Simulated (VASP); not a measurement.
Output of a VASP run:

### OSZICAR
```
       N       E                     dE             d eps       ncg     rms          rms(c)
DAV:   1     0.134235850576E+03    0.13424E+03   -0.66791E+03  2184   0.130E+03
DAV:   2    -0.213714663848E+01   -0.13637E+03   -0.13239E+03  3096   0.222E+02
DAV:   3    -0.153468461147E+02   -0.13210E+02   -0.13025E+02  2940   0.885E+01
DAV:   4    -0.160143487825E+02   -0.66750E+00   -0.65880E+00  3433   0.182E+01
DAV:   5    -0.160548803900E+02   -0.40532E-01   -0.40132E-01  3487   0.405E+00    0.471E+02
DAV:   6    -0.160800886694E+02   -0.25208E-01   -0.82618E+00  3305   0.171E+01    0.138E+02
DAV:   7    -0.171754134855E+02   -0.10953E+01   -0.25631E+01  3537   0.355E+01    0.311E+02
DAV:   8    -0.159649563190E+02    0.12105E+01   -0.28894E+00  3259   0.121E+01    0.893E+01
DAV:   9    -0.157568989395E+02    0.20806E+00   -0.22644E+00  3278   0.942E+00    0.158E+01
DAV:  10    -0.157574221049E+02   -0.52317E-03   -0.10172E-01  4110   0.210E+00    0.628E+00
DAV:  11    -0.157578001351E+02   -0.37803E-03   -0.31810E-03  2994   0.330E-01    0.721E+00
DAV:  12    -0.157613405155E+02   -0.35404E-02   -0.15614E-02  2978   0.850E-01    0.250E+00
DAV:  13    -0.157582512542E+02    0.30893E-02   -0.12196E-02  3149   0.704E-01    0.612E+00
DAV:  14    -0.157578381933E+02    0.41306E-03   -0.13746E-03  4068   0.220E-01    0.264E+00
DAV:  15    -0.157577343027E+02    0.10389E-03   -0.16289E-04  3394   0.894E-02    0.975E-01
DAV:  16    -0.157576973716E+02    0.36931E-04   -0.15630E-04  3788   0.812E-02    0.120E-01
DAV:  17    -0.157576941555E+02    0.32161E-05   -0.21425E-05  3413   0.318E-02    0.761E-02
DAV:  18    -0.157576946579E+02   -0.50235E-06   -0.30511E-06  3778   0.122E-02    0.695E-02
DAV:  19    -0.157576939870E+02    0.67083E-06   -0.16981E-06  2876   0.865E-03    0.305E-02
DAV:  20    -0.157576939794E+02    0.76222E-08   -0.18574E-07  2182   0.279E-03
   1 F= -.15757694E+02 E0= -.15757694E+02  d E =0.000000E+00
```

OUTCAR:
```
------------------------ aborting loop because EDIFF is reached ----------------------------------------
  FORCE on cell =-STRESS in cart. coord.  units (eV):
  Direction    XX          YY          ZZ          XY          YZ          ZX
  --------------------------------------------------------------------------------------
  Total        0.0303698      0.0303698      0.0303698     -0.0000000      0.0000000     -0.0000000
  in kB        1.1291072      1.1291072      1.1291072     -0.0000000      0.0000000     -0.0000000
  external PRESSURE =       1.1291072 kB  Pullay stress =       0.0000000 kB
  volume of cell :       43.09
      direct lattice vectors                 reciprocal lattice vectors
     0.000000000  2.782675730  2.782675730    -0.179683171  0.179683171  0.179683171
     2.782675730  0.000000000  2.782675730     0.179683171 -0.179683171  0.179683171
     2.782675730  2.782675730  0.000000000     0.179683171  0.179683171 -0.179683171
  FREE ENERGIE OF THE ION-ELECTRON SYSTEM (eV)
  ---------------------------------------------------
  free  energy   TOTEN  =       -15.7576939794 eV

  energy  without entropy=      -15.7576939794  energy(sigma->0) =      -15.75769398

 total charge

# of ion       s       p       d       f       tot
--------------------------------------------------
    1        2.007   5.719   0.922   1.100   9.747
    2        1.328   2.445   0.000   0.000   3.773
--------------------------------------------------
tot          3.336   8.164   0.922   1.100  13.520
```
(Selected blocks of OUTCAR.)

**POSCAR**
```
CeS
1
   -0.0000000000     2.7826757305     2.7826757305
    2.7826757305     0.0000000000     2.7826757305
    2.7826757305     2.7826757305     0.0000000000
Ce S
1 1
Direct
  0.0000000000   0.0000000000   0.0000000000
  0.5000000000   0.5000000000   0.5000000000
```

Problem. Write an INCAR and KPOINTS that could have produced this output.

Solution. One answer among several that fit: the input of the run itself, LDA (Ceperley-Alder, Perdew-Zunger), plane waves, VASP's LDA PAW potentials (set 64).

File KPOINTS:
```
Automatic mesh
0
Gamma
13 13 13
0 0 0
```

INCAR:
```
SYSTEM = CeS
PREC = Accurate; ENCUT = 400; LREAL = .FALSE.
LASPH = .TRUE.
EDIFF = 1E-7; NELM = 100; ALGO = Normal
LMAXMIX = 6
ISMEAR = -5
ISIF = 2
LWAVE = .FALSE.; LCHARG = .TRUE.; LORBIT = 11
NEDOS = 601
```

POTCAR, in this order: Ce S (LDA.64 set). Program: vasp_std.

For a metal the tetrahedron method with Blöchl corrections gives inexact stress and forces.

The structure comes from a computed database's CeS entry (Fm-3m); how it stands against other phases isn't given here. It was relaxed first, which changed the volume by -6 %. The run is not spin-polarised, so no magnetic state was tried.
